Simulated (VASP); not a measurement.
Computed with PBEsol GGA, VASP's PBE PAW potentials (set 64) (plane waves; VASP).

VASP ran on this input.

POSCAR:
```
PbI2
1
    4.7266230000     0.0000000000     0.0000000000
   -2.3633120000     4.0933760000     0.0000000000
    0.0000000000     0.0000000000     7.4362790000
Pb I
1 2
Direct
  0.0000000000   0.0000000000   0.0000000000
  0.6666670000   0.3333330000   0.7409500000
  0.3333330000   0.6666670000   0.2590500000
```

### INCAR
```
ALGO=Normal
EDIFF=1E-6
ENCUT=345
GGA=PS
ISIF=2
ISMEAR=-1
LASPH=T
LCHARG=F
LMAXMIX=4
LREAL=F
LWAVE=F
NELM=100
PREC=Accurate
SIGMA=0.05
SYSTEM=PbI2
```

**KPOINTS**
```
Regular mesh
0
gamma
  8 8 5
```

POTCAR, in this order: Pb_d I (PBE.64 set). Program: vasp_std.

At this cut-off the stress carries a Pulay error, which pulls relaxed volumes low.

Problem. Predict the energy per atom (σ→0), pressure.

Solution. 
```
Quantity                       Result
---------------------  --------------
energy per atom (σ→0)  -3.070 eV/atom
pressure                   -24.6 kbar
```

OSZICAR:
```
...
DAV:   7    -0.920909518327E+01    0.13424E-01   -0.19973E-01  1594   0.224E+00    0.977E-01
DAV:   8    -0.921046065752E+01   -0.13655E-02   -0.25760E-02  1514   0.146E+00    0.207E-01
DAV:   9    -0.921018409172E+01    0.27657E-03   -0.55422E-03  1574   0.534E-01    0.901E-02
DAV:  10    -0.921025575631E+01   -0.71665E-04   -0.54021E-04  1526   0.184E-01    0.285E-02
DAV:  11    -0.921027428101E+01   -0.18525E-04   -0.65094E-05  1612   0.477E-02    0.162E-02
DAV:  12    -0.921027373801E+01    0.54301E-06   -0.10973E-05  1690   0.193E-02    0.576E-03
DAV:  13    -0.921027391269E+01   -0.17468E-06   -0.87751E-07  1030   0.537E-03
   1 F= -.92102739E+01 E0= -.92102739E+01  d E =-.114348E-09
```

The structure comes from a computed database's PbI2 entry; how it stands against other phases isn't given here. The entry's cell was scaled before the run and not relaxed at this level, so the negative pressure is that of a stretched cell. The run is one of a series of settings (ENCUT = 345 against the base run), some of them coarse on purpose.
